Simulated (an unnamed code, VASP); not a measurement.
# BiTeI (1T-BiTeI monolayer): VASP beside the unnamed code

One calculation is typed for both programs; each brings its own data sets. How far apart do they land? Of the first pair: The structure shown is the start of the unnamed-code relaxation below; VASP solves that cell, so the two are compared at the walk's first step.

Main program and level: unnamed code; plane waves, with VASP 6.6.1 beside it; LDA.

### Step 1. The structure

The cell holds 3 atoms: 1 I, 1 Bi and 1 Te. Its edges and angles: a = 4.377 Å, b = 4.377 Å, c = 30.251 Å, α = 90.0°, β = 90.0°, γ = 120.0°. Vacuum lies along c. The height across the vacuum is the one that the program set for its solve, not the one typed.

### Step 2. The unnamed code: relaxation, LDA

The unnamed code runs on its default PAW (the set named soft_2) files.

The two programs are compared at the cell with which this relaxation starts, whose forces are those of its first step.

File input.yaml:

```yaml
crystal:
  lattice:
    - [4.37725, 0.0, 0.0]
    - [-2.188625, 3.7908096987, 0.0]
    - [0.0, 0.0, 21.2256481386]
  atoms:
    - { symbol: I, position: [0.6666666667, 0.3333333333, 0.4240153206] }
    - { symbol: Bi, position: [0.0, 0.0, 0.5034033592] }
    - { symbol: Te, position: [0.3333333333, 0.6666666667, 0.5759846794] }
  periodic: [true, true, false]
kpoints:
  mp_grid: { grid: [12, 12, 1] }
hamiltonian:
  xc: lda
scf:
  occupations: { method: fermi_dirac, width: 0.05 }
  convergence: { dr2_threshold: 1.0e-09 }
relax:
  f_tol: 0.004
  max_steps: 90
  cell: {}
output:
  write_potential: true
  write_density: true
  volumetric_format: npy
```

Command:

```
> dft run input.yaml --threads 4 --pin off --max-ram 6144MiB --backend cpu --events-out ev --progress --plain --runs-dir out
```

Numbers of over 12 decimals in the logs are rounded to 6 here.

Log:

```text
Warning: crystal.periodic: the lattice vector that does not repeat stood 0.000° off the slab's normal, 21.226 Å along it as the deck builds it. The run solves the slab on a vector along the normal, 30.251 Å long, with every atom where it was (on the deck's vector they left 18.00 Å outside them, and the widest stretch free of ions among them is 1.69 Å). A fractional position that the run reports is one of the run's ce [...]
Warning: relax.cell: scf.convergence.dr2_threshold = 1e-9 eV is looser than the 1.71509162445e-10 eV advised for a relaxation that steers and ends on the stress (1e-10 eV for each atom of the cell: 3, times the square of relax.cell.stress_2d_tol = 0.05 N/m over 13.2 Å (the atoms' height at the walk's start and 5 Å past either face), 3.781e-2 GPa, over a crystal's default 0.05). What an SCF threshold leaves in a stress goes as its square root, and in the free energy as the threshold itself, and one threshold admits the most on a small cell: [figures from the program's tests cut] Set scf.convergence.dr2_threshold to 1.71509162445e-10 eV or tighter. [rest of the remark cut]
crystal.periodic: the lattice vector that does not repeat stood 0.000° off the slab's normal, 21.226 Å along it as the deck builds it. The run solves the slab on a vector along the normal, 30.251 Å long, with every atom where it was (on the deck's vector they left 18.00 Å outside them, and the widest stretch free of ions among them is 1.69 Å). A fractional position that the run reports is one of the run's cell, which [...]
Engine: dft, aarch64-unknown-linux-gnu
Pseudopotentials: kind: paw
Pseudopotential: I, paw, valence charge 17, recommended cutoff 420 eV (normal), I.paw
Pseudopotential: Bi, paw, valence charge 15, recommended cutoff 420 eV (normal), Bi.paw
Pseudopotential: Te, paw, valence charge 16, recommended cutoff 420 eV (normal), Te.paw
Functional definition: SPW92
  exchange = slater_x
  correlation = pw_c
Crystal: 3 atoms, lattice volume = 501.969 Å³
Basis set: ecut = 420 eV, 9875 PW (Γ)
Bands: 29, of which v1, the nominal top of the filled ones, is band 24 counted from 1 (23 counted from 0)
Symmetry: 6 space group operations
Space group: P3m1 (ITA 156), of the structure as read, at distance tolerance 7.9e-5 Å
k-points: 19 of 144 (time reversal used)
Non-local potential: I, projectors of the file, l = 0: 2, l = 1: 2, l = 2: 2, l = 3: 2
[...]
preconditioner: auto → Resta (q_TF=auto, 1.858 Å⁻¹)  ε∞=1.6  [insulator: Δε(μ)=1.506 eV  Ē_g=8.918 eV  σ=0.050 eV  W_gap=1.00  n_scr=58 (ndim 8)  ℏωp=7.2 eV  f_vac=0.746  D(μ)=0.00/eV (n_scr^D=0)  ε∞_Penn≈1.6  vacuum switching on, ρ_ref=5.8e-3 e/Å³]
SCF iter   2: F=—  HF=-26269.719283 eV  |F-HF|=—  |Δ(HF+E_count)|=   2.12e-6  Δρ=1.84e-5  dr2=2.83e-5  ethr=7.38e-9  ⟨swp⟩=3.3  Hψ=879  notcnv=0  recentre
SCF iter   3: F=—  HF=-26269.719280 eV  |F-HF|=—  |Δ(HF+E_count)|=   2.25e-6  Δρ=2.42e-6  dr2=4.26e-8  ethr=7.38e-9  ⟨swp⟩=2.2  Hψ=658  notcnv=0
SCF iter   4: F=—  HF=-26269.719280 eV  |F-HF|=—  |Δ(HF+E_count)|=   4.88e-9  Δρ=9.27e-7  dr2=8.83e-9  ethr=8.88e-11  ⟨swp⟩=3.8  Hψ=1255  notcnv=0
SCF iter   5: F=-26269.719280 eV  HF=-26269.719280 eV  |F-HF|=2.18e-10  |Δ(HF+E_count)|=   1.89e-9  Δρ=3.69e-7  dr2=5.79e-10  ethr=2.08e-12  ⟨swp⟩=10.8  Hψ=4544  notcnv=0
SCF 7 converged in 5 iterations: F = -26269.719280 eV  dr2 = 5.79e-10
relax step   7: F+E_penalty+E_count = -26269.71928026 eV  Δ(F+E_penalty+E_count) = -1.144e-6 eV  max|allowed force component| = 1.093e-5 eV/Å  Δτ_max = 0.0003 Å  P = -0.000 N/m  Ω = 480.712 Å³  energy of the carried Pulay correction = +9.508e-4 eV  fix = [c, alpha, beta]  reactions: c -0.000 N/m  (5 SCF iters, accepted)
Initial wavefunctions: pseudopotential atomic-orbital guess (no wavefunctions were taken with the density)
iter 1 solved again at ethr=2.05e-6 eV; its pass at ethr=3.10e-3 eV (dr2=9.86e-4 eV) is discarded
SCF iter   1: F=—  HF=-26269.718459 eV  |F-HF|=—  |Δ(HF+E_count)|=         —  Δρ=2.31e-5  dr2=4.63e-7  ethr=2.05e-6  ⟨swp⟩=5.2  Hψ=5756  notcnv=0
eigensolver tolerance schedule: the retry pair's looser diagonalisation over-reported the residual by 2129.60 of it (diagonalisation noise at an unbounded share of the residual, at the tolerance the schedule requests for it); recorded, not acted on — ethr = c·dr2/N_el stays at c = 1.0e-1
SCF iter   2: F=—  HF=-26269.718377 eV  |F-HF|=—  |Δ(HF+E_count)|=   8.22e-5  Δρ=1.09e-5  dr2=1.01e-7  ethr=9.64e-10  ⟨swp⟩=5.3  Hψ=1866  notcnv=0
SCF iter   3: F=—  HF=-26269.718377 eV  |F-HF|=—  |Δ(HF+E_count)|=   2.07e-8  Δρ=2.45e-6  dr2=1.39e-7  ethr=2.11e-10  ⟨swp⟩=2.5  Hψ=1027  notcnv=0
SCF iter   4: F=—  HF=-26269.718377 eV  |F-HF|=—  |Δ(HF+E_count)|=   1.61e-8  Δρ=2.32e-6  dr2=3.56e-7  ethr=2.11e-10  ⟨swp⟩=3.7  Hψ=1028  notcnv=0  recentre
SCF iter   5: F=—  HF=-26269.718377 eV  |F-HF|=—  |Δ(HF+E_count)|=   2.73e-8  Δρ=7.62e-7  dr2=8.96e-9  ethr=2.11e-10  ⟨swp⟩=2.1  Hψ=635  notcnv=0
SCF iter   6: F=-26269.718377 eV  HF=-26269.718377 eV  |F-HF|=1.53e-10  |Δ(HF+E_count)|=  6.69e-10  Δρ=2.29e-7  dr2=1.97e-10  ethr=2.08e-12  ⟨swp⟩=14.8  Hψ=4934  notcnv=0
SCF 8 converged in 6 iterations: F = -26269.718377 eV  dr2 = 1.97e-10
relax step   8: F+E_penalty+E_count = -26269.71837680 eV  Δ(F+E_penalty+E_count) = +9.035e-4 eV  max|allowed force component| = 1.071e-4 eV/Å  Δτ_max = 0.0000 Å  P = -0.002 N/m  Ω = 480.712 Å³  fix = [c, alpha, beta]  reactions: c -0.000 N/m  stress off target by 2.23e-3 N/m on what of the cell is left free  SCF on the basis re-selected at this cell (its energy is not comparable with the rows above)  (6 SCF iters)
basis re-selected at this cell: Δ(F+E_penalty+E_count) = +9.035e-4 eV, ΔP = -0.002 N/m vs the last step (what re-selecting the basis moved, of the pressure what is left beyond the Pulay correction that the steps carried, after the strain that the cell walked since its last selection, with what the two solves' SCF thresholds leave and, on support functions, any second-order correction that the steps lacked; it is no m [...]
WARN: The output density's exchange-correlation potential varies sharply where the density is thin. Do not read a vacuum level from v_tot or v_xc, or from such a field of the output density. On a cell that repeats whose density bears no net charge and no dipole along the vacuum's axis use v_es (v_loc + v_h of the components); under efield.dipole_correction with no amplitude use v_es + v_field, which holds any externa [...]
SCF converged after 6 iterations
Free energy (F): -26269.718377 eV
Harris-Foulkes:  -26269.718377 eV  (|F-HF|=1.53e-10)
Internal energy: -26269.718377 eV  (E = F + TS)
E sigma→0 (E₀):  -26269.718377 eV
Entropy (-TS):   -0.000000 eV (-0.000 meV/atom)
Fermi energy:    -5.056329 eV
--- Per-component energies (eV) ---
  E_band       = -1391.657036
  E_kinetic    = 674.216188
  E_local      = -79354.294683  (includes V_loc(G=0)·N_el)
  E_nonlocal   = 174.525578
  E_hartree    = 39291.344147
  E_xc         = -402.248536
  E_vxc        = -378.754865  (∫ρ·V_xc dr)
  E_paw        = -19521.782981  (= ΣΔE_a)
  E_vpaw       = -1090.037117  (= ΣTr[D̂ρ^β])
  E_aug_tail   = -0.000647  (compensation charges beyond the density's cutoff)
  E_ewald      = 32867.067566
  E_core_change = 1.454991  (= ΣΔE_core)
  E_smearing   = -0.000000  (= −TS)
  E_closure    = -0.000000  (closes the sum)
  Σ components = -26269.718377   (vs F -26269.718377, Δ=0.00e0)
--- Forces (eV/Å), atoms counted from 1 ---
  atom   1  I      0.00000000    -0.00000000    -0.00018427
  atom   2  Bi    -0.00000000    -0.00000000    -0.00023833
  atom   3  Te    -0.00000000     0.00000000    -0.00005072
  max |Σ_I F_I| component: 4.73e-4 eV/Å
--- 2D stress c σ (N/m, compression-positive) ---
       -0.002229      -0.000000       0.000000
       -0.000000      -0.002229       0.000000
        0.000000       0.000000      -0.000000
  P = ½ c Tr σ = -0.0022 N/m
--- Band table (eV; the first three rows and the last of 19) ---
  k-point 0: bands = [... 20 lower, -7.0069, -6.3879, -6.2886, -6.2886, -4.3624, -3.6053, -3.6053, -0.7622, ... 1 higher]
  k-point 1: bands = [... 20 lower, -7.1466, -6.7067, -6.2955, -6.0063, -4.0596, -3.5786, -3.4853, -0.6357, ... 1 higher]
  k-point 2: bands = [... 20 lower, -7.4560, -7.1113, -6.3513, -5.9180, -3.9231, -3.2080, -3.0144, -0.4859, ... 1 higher]
  k-point 18: bands = [... 20 lower, -9.1691, -7.2386, -7.0869, -6.5019, -3.0484, -2.5493, -2.1321, 0.8639, ... 1 higher]
  the weakly bound empty levels are not read free of the cell's end (no_gap_told)
--- Relaxed structure (7 steps of the walk, 7 accepted, 1 SCFs on fresh bases) ---
  F+E_penalty+E_count = -26269.71837680 eV   max|allowed force component| = 1.071e-4 eV/Å   (the final SCF, on the basis selected at the relaxed cell)
  cell:  # Å, volume = 480.7121 Å³
    - [4.283564, -6.934184791424196e-18, 0]
    - [-2.141782, 3.709675, 0]
    - [0, 0, 30.251296]
  atoms:
    - { symbol: I, position: [0.666667, 0.333333, 0.287927] }
    - { symbol: Bi, position: [0, 0, 0.355280] }
    - { symbol: Te, position: [0.333333, 0.666667, 0.411647] }
```

It took 63 s on 4 threads of Arm Neoverse V1, shared host.

Reading the cycles: dr2 is the Hartree energy of the density residual (eV), the measure of convergence; HF is the Harris–Foulkes estimate of the energy, which meets the free energy F at convergence.

### Step 3. VASP: single point, LDA, start cell, pair 1

The same cell, functional (in two slightly different forms), mesh and smearing now go to VASP, with its own data sets.

Lines of VASP's logs that name or quote its potential files are left out.

File INCAR:

```
SYSTEM = BiTeI
PREC = Accurate
ENCUT = 400
EDIFF = 1E-06
NELM = 120
ISMEAR = -1
SIGMA = 0.05
LREAL = .FALSE.
ALGO = Normal
GGA = PW92
NBANDS = 20
LORBIT = 11
LWAVE = .FALSE.
LCHARG = .FALSE.
ISIF = 2
LDIPOL = .TRUE.
IDIPOL = 3
DIPOL = 0.5 0.5 0.352
LVHAR = .TRUE.
LASPH = .TRUE.
GGA_COMPAT = .FALSE.
EFERMI = MIDGAP
NELMDL = -8
```

File POSCAR:

```
BiTeI
1.0
    4.3772500000      0.0000000000      0.0000000000
   -2.1886250000      3.7908100000      0.0000000000
    0.0000000000      0.0000000000     30.2512960000
I Bi Te
1 1 1
Direct
    0.6666666227      0.3333332454      0.2975079150
    0.9999999560      0.9999999121      0.3532100906
    0.3333332894      0.6666665787      0.4041363385
```

File KPOINTS:

```
Automatic mesh
0
Gamma
12 12 1
0 0 0
```

Potentials, in the order of the species: I, Bi_d and Te (LDA family, release 64).

Command:

```
> mpirun -np 1 vasp_std
```

Log:

```text
[banner, memory and clock lines left out]
running    1 mpi-ranks, on    1 nodes
 distrk:  each k-point on    1 cores,    1 groups
 distr:  one band on    1 cores,    1 groups

 POSCAR found type information on POSCAR I BiTe
 POSCAR found :  3 types and       3 ions
|                                                                             |
|               ----> ADVICE to this user running VASP <----                  |
|                                                                             |
|     You enforced a specific xc type in the INCAR file but a different       |
|     [... a line on the potential file left out ...]
|     I HOPE YOU KNOW WHAT YOU ARE DOING!                                     |
|                                                                             |

 LDA part: xc-table for (Slater(with rela. corr.)+PW92), standard interpolation
 POSCAR, INCAR and KPOINTS ok, starting setup
 FFT: planning ... GRIDC
 FFT: planning ... GRID_SOFT
 FFT: planning ... GRID
 WAVECAR not read
 entering main loop
       N       E                     dE             d eps       ncg     rms          rms(c)
DAV:   1     0.195751443911E+03    0.19575E+03   -0.94725E+03   928   0.804E+02
DAV:   2     0.968547722487E+01   -0.18607E+03   -0.18284E+03  1080   0.224E+02
DAV:   3    -0.104026544570E+02   -0.20088E+02   -0.19990E+02   976   0.814E+01
DAV:   4    -0.110744606472E+02   -0.67181E+00   -0.67139E+00  1104   0.170E+01
DAV:   5    -0.110853949043E+02   -0.10934E-01   -0.10934E-01  1168   0.197E+00
DAV:   6    -0.110856592510E+02   -0.26435E-03   -0.26434E-03  1136   0.221E-01
DAV:   7    -0.110856675272E+02   -0.82762E-05   -0.82766E-05  1184   0.454E-02
DAV:   8    -0.110856677771E+02   -0.24998E-06   -0.24947E-06  1092   0.597E-03    0.563E+00
DAV:   9    -0.108952273000E+02    0.19044E+00   -0.72969E-01  1128   0.455E+00    0.408E+00
DAV:  10    -0.108920046795E+02    0.32226E-02   -0.35131E-01   848   0.278E+00    0.107E+00
DAV:  11    -0.108836994700E+02    0.83052E-02   -0.83527E-02   852   0.139E+00    0.603E-01
DAV:  12    -0.108814921162E+02    0.22074E-02   -0.91873E-03   980   0.642E-01    0.395E-01
DAV:  13    -0.108816185689E+02   -0.12645E-03   -0.64689E-03   868   0.440E-01    0.177E-01
DAV:  14    -0.108813508085E+02    0.26776E-03   -0.19336E-03   888   0.247E-01    0.886E-02
[...]
DAV:  18    -0.108814005930E+02   -0.53432E-05   -0.57082E-06   904   0.135E-02    0.327E-02
DAV:  19    -0.108814018688E+02   -0.12758E-05   -0.49468E-07   588   0.440E-03    0.266E-02
DAV:  20    -0.108814153222E+02   -0.13453E-04   -0.26271E-06   720   0.723E-03    0.111E-02
DAV:  21    -0.108814183563E+02   -0.30341E-05   -0.63641E-07   600   0.408E-03    0.770E-03
DAV:  22    -0.108814220403E+02   -0.36840E-05   -0.44985E-07   628   0.295E-03    0.396E-03
DAV:  23    -0.108814289418E+02   -0.69015E-05   -0.70548E-07   700   0.314E-03    0.216E-03
DAV:  24    -0.108814350105E+02   -0.60687E-05   -0.46296E-07   724   0.255E-03    0.728E-03
DAV:  25    -0.108814358405E+02   -0.82996E-06   -0.43511E-08   596   0.113E-03
   1 F= -.10881436E+02 E0= -.10881434E+02  d E =-.307568E-05
```

(Part 1 of 2 ends here.)

[Lines on the potential files, build, host, timing and source positions are cut from VASP's logs without a mark.]

[Logs are printed without paths, hosts, clocks, repeated set-up lines and the standing remarks that a program may print on its own settings, such as how far it seeks lower states.]

[Hosts, paths, dates, database ids (printed as entryN), source tags and the programs' standing remarks are cut or masked in the printed files.]

[VASP runs that did not converge can be left out without a line of their own.]
